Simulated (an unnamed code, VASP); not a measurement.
# Cross-check of InAs between VASP and the unnamed code, part 2 of 3

Wanted: the spread between two codes on one cell, functional and k mesh. The cell is taken from a series of runs on this material, whose earlier steps may have relaxed, scaled, displaced or heated it; both programs get it as it stands.

VASP 6.6.1 and the unnamed code.

So far: Starting point; VASP: zone-centre phonons, PBE, pair 1.

### Step 3. The unnamed code: zone-centre phonons, PBE, pair 1

Level of this step: the unnamed code beside VASP: Kohn-Sham DFT, plane waves, PBE (unnamed code).

The unnamed code runs on its PAW soft_1 files.

The same cell, functional and mesh now go to the unnamed code, which takes its cutoff from its data sets.

input.yaml reads:

```yaml
crystal:
  lattice:
    - [4.3172440441, 0.0, 0.0]
    - [-2.1586220221, 3.7388430165, 0.0]
    - [0.0, 0.0, 25.0]
  atoms:
    - { symbol: In, position: [0.3333333333, 0.6666666667, 0.4136708375] }
    - { symbol: As, position: [0.6666666667, 0.3333333333, 0.3863291625] }
  periodic: [true, true, false]
kpoints:
  mp_grid: { grid: [9, 9, 1] }
hamiltonian:
  xc: pbe
  pseudopotentials: { kind: paw, paw: { folder: soft_1 } }
scf:
  occupations: { method: fixed }
output:
  eigenvalues: true
phonons:
  method: dfpt
```

The run is started by

```bash
$ dft run input.yaml --threads 8 --pin off --max-ram 16384MiB --backend cpu --events-out ev --progress --plain --runs-dir out
```

Numbers of over 12 decimals in the logs are rounded to 6 here.

The program printed:

```text
Engine: dft, x86_64-unknown-linux-gnu
Pseudopotentials: kind: paw
Pseudopotential: In, paw, valence charge 13, recommended cutoff 420 eV (normal), soft_1/In.paw
Pseudopotential: As, paw, valence charge 15, recommended cutoff 420 eV (normal), soft_1/As.paw
Functional definition: PBE
  parameter kappa = 0.804
  parameter beta = 0.066725
  exchange = pbe_x(kappa = kappa, mu = beta*pi^2/3)
  correlation = pbe_c(beta = beta)
Crystal: 2 atoms, lattice volume = 403.537 Å³
Basis set: ecut = 420 eV, 7877 PW (Γ), exchange–correlation on 60×60×360 points (8 copies of the dense FFT grid, shifted against one another)
Bands: 18, of which v1, the nominal top of the filled ones, is band 14 counted from 1 (13 counted from 0)
Symmetry: 6 space group operations
k-points: 25 of 81 (irreducible under 2 space group operations, time reversal used)
Non-local potential: In, projectors of the file, l = 0: 2, l = 1: 2, l = 2: 2, l = 3: 1
Non-local potential: As, projectors of the file, l = 0: 2, l = 1: 2, l = 2: 3, l = 3: 1
PAW form: soft (Blöchl's): semilocal exchange-correlation on the pseudo side does not see the compensation charge
PAW one-centre angular grid: In, 590 points (default); XC on 64 Gauss nodes
PAW one-centre angular grid: As, 590 points (default); XC on 64 Gauss nodes
Initial density: superposition of atomic densities (neutral atoms: chi_scale 0, normalization atom)
Initial wavefunctions: pseudopotential atomic-orbital guess
Functional: x = pbe(κ = 0.804, μ = 0.219515), c = pbe(β = 0.066725)
SCF iter   1: F=—  HF=-10454.181227 eV  |F-HF|=—  |Δ(HF+E_count)|=         —  Δρ=1.27e-2  dr2=1.83e0  ethr=3.10e-3  ⟨swp⟩=5.9  Hψ=2307  notcnv=0  defer=47
preconditioner: auto → Resta (q_TF=auto, 1.749 Å⁻¹)  ε∞=1.3  [insulator: Δε(μ)=1.200 eV  Ē_g=13.619 eV  n_scr=30 (ndim 8)  ℏωp=7.8 eV  f_vac=0.784  ε∞_Penn≈1.3  vacuum switching on, ρ_ref=1.3e-2 e/Å³]
SCF iter   2: F=—  HF=-10453.941302 eV  |F-HF|=—  |Δ(HF+E_count)|=   2.40e-1  Δρ=7.74e-3  dr2=1.19e0  ethr=3.10e-3  ⟨swp⟩=4.1  Hψ=1096  notcnv=0  defer=48
SCF iter   3: F=—  HF=-10453.756698 eV  |F-HF|=—  |Δ(HF+E_count)|=   1.85e-1  Δρ=4.05e-3  dr2=1.42e-1  ethr=3.10e-3  ⟨swp⟩=4.6  Hψ=1082  notcnv=0  defer=50
SCF iter   4: F=—  HF=-10453.735209 eV  |F-HF|=—  |Δ(HF+E_count)|=   2.15e-2  Δρ=1.55e-3  dr2=9.86e-3  ethr=5.07e-4  ⟨swp⟩=3.2  Hψ=831  notcnv=0  defer=50
SCF iter   5: F=—  HF=-10453.734816 eV  |F-HF|=—  |Δ(HF+E_count)|=   3.93e-4  Δρ=3.27e-4  dr2=2.83e-4  ethr=3.52e-5  ⟨swp⟩=3.4  Hψ=839  notcnv=0  defer=50
SCF iter   6: F=—  HF=-10453.734977 eV  |F-HF|=—  |Δ(HF+E_count)|=   1.61e-4  Δρ=8.78e-5  dr2=1.75e-5  ethr=1.01e-6  ⟨swp⟩=2.7  Hψ=880  notcnv=0  defer=50
SCF iter   7: F=—  HF=-10453.734992 eV  |F-HF|=—  |Δ(HF+E_count)|=   1.51e-5  Δρ=2.45e-5  dr2=3.16e-6  ethr=6.26e-8  ⟨swp⟩=3.1  Hψ=934  notcnv=0  defer=50
SCF iter   8: F=—  HF=-10453.734989 eV  |F-HF|=—  |Δ(HF+E_count)|=   3.39e-6  Δρ=3.68e-6  dr2=8.83e-8  ethr=1.13e-8  ⟨swp⟩=2.6  Hψ=719  notcnv=0  defer=49
SCF iter   9: F=—  HF=-10453.734934 eV  |F-HF|=—  |Δ(HF+E_count)|=   5.50e-5  Δρ=1.44e-6  dr2=2.14e-8  ethr=3.16e-10  ⟨swp⟩=3.0  Hψ=937  notcnv=0  defer=47
SCF iter  10: F=—  HF=-10453.734934 eV  |F-HF|=—  |Δ(HF+E_count)|=   4.90e-9  Δρ=3.59e-7  dr2=6.18e-10  ethr=7.65e-11  ⟨swp⟩=2.3  Hψ=856  notcnv=0  defer=47
SCF iter  11: F=—  HF=-10453.734934 eV  |F-HF|=—  |Δ(HF+E_count)|=  6.42e-10  Δρ=1.43e-7  dr2=1.83e-10  ethr=1.00e-12  ⟨swp⟩=19.6  Hψ=4315  notcnv=0
SCF iter  12: F=-10453.734934 eV  HF=-10453.734934 eV  |F-HF|=4.37e-11  |Δ(HF+E_count)|=  6.73e-11  Δρ=4.93e-8  dr2=5.14e-11  ethr=1.00e-12  ⟨swp⟩=8.1  Hψ=2259  notcnv=0
SCF 1 converged in 12 iterations: F = -10453.734934 eV  dr2 = 5.14e-11
  greatest PAW one-centre occupation: 0.999 electrons in one spin orbital (limit 2), on the As atom at site 1 (counted from 0), in its partial waves of l = 2
DFPT response loops at Γ: preconditioner auto → none (the input reference at scf.mixing.eps_inf says where Resta's filter doesn't serve); β = 0.50; Broyden in place of MSR1
SCF converged after 12 iterations
Free energy (F): -10453.734934 eV
Harris-Foulkes:  -10453.734934 eV  (|F-HF|=4.37e-11)
Internal energy: -10453.734934 eV  (E = F + TS)
E sigma→0 (E₀):  -10453.734934 eV
Fermi energy:    -4.952580 eV
--- Per-component energies (eV) ---
  E_band       = -654.786255
  E_kinetic    = 314.051450
  E_local      = -27740.541339  (includes V_loc(G=0)·N_el)
  E_nonlocal   = -66.457394
  E_hartree    = 13693.951700
  E_xc         = -212.247480
  E_vxc        = -161.459641  (∫ρ·V_xc dr)
  E_paw        = -6221.967134  (= ΣΔE_a)
  E_vpaw       = -388.283060  (= ΣTr[D̂ρ^β])
  E_aug_tail   = 0.000139  (compensation charges beyond the density's cutoff)
  E_ewald      = 9779.475124
  E_smearing   = -0.000000  (= −TS)
  E_closure    = -0.000000  (closes the sum)
  Σ components = -10453.734934   (vs F -10453.734934, Δ=0.00e0)
--- Band table (eV; the first three rows and the last of 25) ---
  k-point 0: bands = [... 10 lower, -15.4103, -7.3047, -4.9526, -4.9526, -4.0492, -1.8325 (-1.8326°), -0.2735, 0.0565]
  k-point 1: bands = [... 10 lower, -15.3140, -7.4162, -5.8187, -5.1477, -3.1984, -1.6884 (-1.6884°), -0.2586, -0.1128]
  k-point 2: bands = [... 10 lower, -15.0434, -8.1537, -6.1864, -5.5646, -2.7077, -1.6343 (-1.6343°), -0.1714, 0.2966]
  k-point 24: bands = [... 10 lower, -14.4773, -9.4605, -6.8432, -5.5935, -2.7560, -0.4092 (-0.4092°), -0.0701, 0.9189]
  ° read free of the cell's end (the report's vacuum.weakly_bound_levels)
--- Phonons (Γ-DFPT): 4 representative perturbations + reference, on 25 of 81 k-points (Σ response iterations 17) ---
  k mesh reduced under 2 symmetry operations, with k and −k counted as one. Each operation leaves every solved perturbation unchanged. A smaller set is not used because it would not reduce the number of displacements times k-points to solve
  ASR residual: 1.183e-4 → 0.000e0 eV/Å²; symmetrization residual: 7.025e-5 eV/Å²
  ASR residual per site (eV/Å²): 1.29e-5 1.18e-4
  Γ frequencies (cm⁻¹): 0.00 0.00 0.00 123.57 229.08 229.08
  non-analytic LO–TO correction: not included (Born effective charges unavailable; polar crystals: no LO–TO splitting at Γ)
```

The job ended after 9.5 s (8 threads of Intel Xeon Platinum 8581C at 2.30GHz (Emerald Rapids), shared host; peak memory 1.4 GiB).

### Step 4. Comparison

Known differences besides the potentials themselves: fixed occupations in the unnamed code, narrow Gaussian smearing in VASP; the unnamed code cuts the interaction across the vacuum, VASP repeats the sheet without a dipole correction; the data sets hold 28 valence electrons in the unnamed code (on its PAW soft_1 files) and 18 in VASP; the cutoff is 420 eV in the unnamed code and 500 eV in VASP. Total energies have different zeros and are not compared.

The two programs side by side:

| quantity | unnamed code | VASP | difference |
| --- | --- | --- | --- |
| optical mode 1 (cm⁻¹) | 123.6 | 123.2 | +0.28 % |
| optical mode 2 to 3 (cm⁻¹) | 229.1 | 229.2 | -0.06 % |

Modes are paired by rising frequency, not by their patterns, so a pair may set unlike modes beside each other; they are those without the splitting of longitudinal modes. Where the cell holds vacuum, a pressure given here is an average over it and none of the material.

### Step 5. The unnamed code: zone-centre phonons, PBE, pair 2

Second derivatives magnify differences that forces hide, and they need a tight electronic threshold.

The cell is taken from a series of runs on this material, whose earlier steps may have relaxed, scaled, displaced or heated it; both programs get it as it stands.

input.yaml, the sections that differ from step 3:

```yaml
crystal:
  lattice:
    - [4.3608525698, 0.0, 0.0]
    - [-2.1804262849, 3.7010769254, 0.0]
    - [0.0, 0.0, 25.0]
  atoms:
    - { symbol: In, position: [0.3320047504, 0.6640095009, 0.4136778374] }
    - { symbol: As, position: [0.6679952496, 0.3359904991, 0.3863221626] }
  periodic: [true, true, false]
# kpoints, hamiltonian, scf, output, phonons: as in step 3
```

The program printed:

```text
zone centre: on kpoints.mp_grid the ground state, and the responses unless they are solved on pairs of k-points, stand on 25 of the mesh's 81 k-points, reduced under 2 symmetry operations, with k and −k counted as one. Each operation leaves every solved displacement unchanged or reverses it
[...]
Crystal: 2 atoms, lattice volume = 403.496 Å³
[...]
k-point 2: bands = [... 10 lower, -15.0322, -8.1083, -6.1665, -5.6522, -2.7577, -1.6653 (-1.6652°), -0.1354, 0.3117]
  k-point 24: bands = [... 10 lower, -14.4948, -9.4709, -6.8163, -5.6050, -2.7571, -0.3137 (-0.3137°), -0.0201, 0.9329]
  ° read free of the cell's end (the report's vacuum.weakly_bound_levels)
[...]
ASR residual: 6.494e-5 → 0.000e0 eV/Å²; symmetrization residual: 2.107e-5 eV/Å²
  ASR residual per site (eV/Å²): 6.49e-5 5.37e-5
  Γ frequencies (cm⁻¹): 0.00 0.00 0.00 123.63 228.81 229.05
[...]
[key lines of the parts left out:]
SCF converged after 11 iterations
Free energy (F): -10453.732580 eV
Fermi energy:    -4.879175 eV
```

Elapsed: 12 s, on 8 threads of Intel Xeon Platinum 8581C at 2.30GHz (Emerald Rapids), shared host; peak memory 1.4 GiB.

### Step 6. VASP: zone-centre phonons, PBE, pair 2

The same cell, functional and mesh now go to VASP, with its own data sets.

INCAR reads:

```
SYSTEM = InAs
PREC = Accurate
ENCUT = 500
EDIFF = 1E-08
NELM = 120
ISMEAR = 0
SIGMA = 0.01
LREAL = .FALSE.
ALGO = Normal
GGA = PE
NBANDS = 15
LORBIT = 11
LWAVE = .FALSE.
LCHARG = .FALSE.
ISIF = 2
IBRION = 8
LASPH = .TRUE.
GGA_COMPAT = .FALSE.
EFERMI = MIDGAP
NELMDL = -8
KPAR = 2
```

POSCAR reads:

```
InAs
1.0
    4.3608525698      0.0000000000      0.0000000000
   -2.1804262849      3.7010769254      0.0000000000
    0.0000000000      0.0000000000     25.0000000000
In As
1 1
Direct
    0.3320047504      0.6640095009      0.4136778374
    0.6679952495      0.3359904991      0.3863221626
```

KPOINTS reads:

```
Automatic mesh
0
Gamma
9 9 1
0 0 0
```

PAW data sets: In_d and As (PBE family, release 64).

The run is started by

```bash
$ mpirun -np 2 vasp_std
```

The program printed:

```text
[... set-up lines as in an earlier step ...]
 entering main loop
       N       E                     dE             d eps       ncg     rms          rms(c)
DAV:   1     0.107128416161E+03    0.10713E+03   -0.62413E+03   838   0.784E+02
DAV:   2     0.334634836278E+01   -0.10378E+03   -0.10011E+03   911   0.208E+02
DAV:   3    -0.703717746001E+01   -0.10384E+02   -0.10332E+02   970   0.747E+01
DAV:   4    -0.736161000082E+01   -0.32443E+00   -0.32415E+00   962   0.174E+01
[...]
DAV:  28    -0.691085110036E+01   -0.40357E-07    0.22156E-10   732   0.815E-05    0.283E-05
DAV:  29    -0.691085111453E+01   -0.14170E-07    0.49125E-10   683   0.653E-05    0.174E-05
DAV:  30    -0.691085112001E+01   -0.54824E-08    0.73629E-10   816   0.325E-05
   1 F= -.69108511E+01 E0= -.69108511E+01  d E =0.000000E+00
 Linear response reoptimize wavefunctions to high precision
DAV:   1    -0.691085112218E+01   -0.21614E-08    0.76558E-10   606   0.241E-05
DAV:   2    -0.691085112216E+01    0.15916E-10    0.78795E-10   865   0.114E-05
 Linear response DOF=           6
 Linear response progress:
[...]
RMM:  11    -0.448181488401E-01   -0.18111E-06    0.12418E-07  1534   0.171E-04    0.242E-05
RMM:  12    -0.448181854559E-01   -0.36616E-07   -0.11427E-08  1623   0.650E-05    0.179E-05
RMM:  13    -0.448181842538E-01    0.12020E-08    0.34691E-08  1637   0.270E-05    0.170E-05
 first order change of Fermi-energy   0.10984E+01
 force on displaced ion       2 direction 2 :   0.000  -8.762   0.056
 Linear response progress:
  Degree of freedom:   6/  6
       N       E                     dE             d eps       ncg     rms          rms(c)
RMM:   1    -0.603105749593E-01   -0.60311E-01    0.66263E-02  1498   0.123E+00
RMM:   2    -0.593989646129E-01    0.91161E-03    0.56959E-04  1259   0.351E-01    0.658E-02
RMM:   3    -0.596678973475E-01   -0.26893E-03   -0.79645E-04  1462   0.147E-01    0.294E-02
RMM:   4    -0.596867598687E-01   -0.18863E-04   -0.56597E-05  1520   0.537E-02    0.133E-02
[...]
RMM:  14    -0.596654232774E-01   -0.50387E-06    0.25242E-08  1467   0.474E-04    0.303E-03
RMM:  15    -0.596653549875E-01    0.68290E-07    0.52234E-08  1426   0.398E-04    0.537E-04
RMM:  16    -0.596653643798E-01   -0.93923E-08    0.25806E-09  1461   0.240E-04    0.664E-05
 first order change of Fermi-energy  -0.18873E+01
 force on displaced ion       2 direction 3 :  -0.000   0.061  -2.542
 Linear response finished
```

Hardware: 2 MPI ranks of AMD EPYC 7R43 (Zen 3), shared host.

OUTCAR, selected parts (step 6):

```text
  Total        0.3385493      0.7923904     -0.0061611      0.0000000     -0.0003067      0.0000000
  in kB        1.3442900      3.1463733     -0.0244642      0.0000000     -0.0012178      0.0000000
  external PRESSURE =       1.4887331 kB  Pullay stress =       0.0000000 kB

 POSITION                                       TOTAL-FORCE (eV/Angst)
 -----------------------------------------------------------------------------------
     -0.00000      2.45755     10.34195         0.000000     -0.000729      0.008880
      2.18043      1.24353      9.65805         0.000000      0.000729     -0.008880
 -----------------------------------------------------------------------------------
    total drift:                                0.000000     -0.000314     -0.000111

[... 2 further parts left out ...]
```

### Step 7. Comparison

What differs besides the data sets and the points named for the pairs above, as far as they apply: the data sets hold 28 valence electrons in the unnamed code (on its PAW soft_1 files) and 18 in VASP. Total energies have different zeros and are not compared.

The two programs side by side:

```
             quantity  unnamed  VASP  difference
optical mode 1 (cm⁻¹)   123.6  123.4     +0.22 %
optical mode 2 (cm⁻¹)   228.8  228.9     -0.05 %
optical mode 3 (cm⁻¹)   229.1  229.3     -0.11 %
```

Modes are paired by rising frequency, not by their patterns, so a pair may set unlike modes beside each other; they are those without the splitting of longitudinal modes. Where the cell holds vacuum, a pressure given here is an average over it and none of the material.

(Part 2 of 3 ends here.)

[Lines on the potential files, build, host, timing and source positions are cut from VASP's logs without a mark.]

[Logs are printed without paths, hosts, clocks, repeated set-up lines and the standing remarks that a program may print on its own settings, such as how far it seeks lower states.]

[Hosts, paths, dates, database ids (printed as entryN), source tags and the programs' standing remarks are cut or masked in the printed files.]

[VASP runs that did not converge can be left out without a line of their own.]
